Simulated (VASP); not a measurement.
Consider the following.

```yaml
crystal:
  lattice:
    - [0.00000, 2.92539, 2.92539]
    - [2.92539, 0.00000, 2.92539]
    - [2.92539, 2.92539, 0.00000]
  atoms:
    - { symbol: Eu, position: [0.00000, 0.00000, 0.00000] }
    - { symbol: S, position: [0.50000, 0.50000, 0.50000] }
```

These are r2SCAN meta-GGA, VASP's PBE PAW potentials (set 64) (plane waves; VASP) values and carry that method's errors. Numerical set-up: 520 eV cut-off, 9×9×9 Γ-centred mesh, tetrahedra with Blöchl corrections, potentials Eu_2 S.

The 4f electrons are frozen in the core of the lanthanide potential, so 4f levels, which can set the real gap, and their magnetism are missing.

Q: Predict the energy per atom (σ→0), band gap (over mesh and band path) with the smallest direct gap where there is one.

A: 
```
Property                                                Result
---------------------------------------------  ---------------
band gap (over mesh and band path)                     2.38 eV
smallest direct gap (over mesh and band path)          2.82 eV
energy per atom (σ→0)                          -20.256 eV/atom
```

Only differences to runs with the same potentials and settings are physical.

The compound is EuS in the rock salt structure. It was relaxed first, which changed the volume by -6 %.
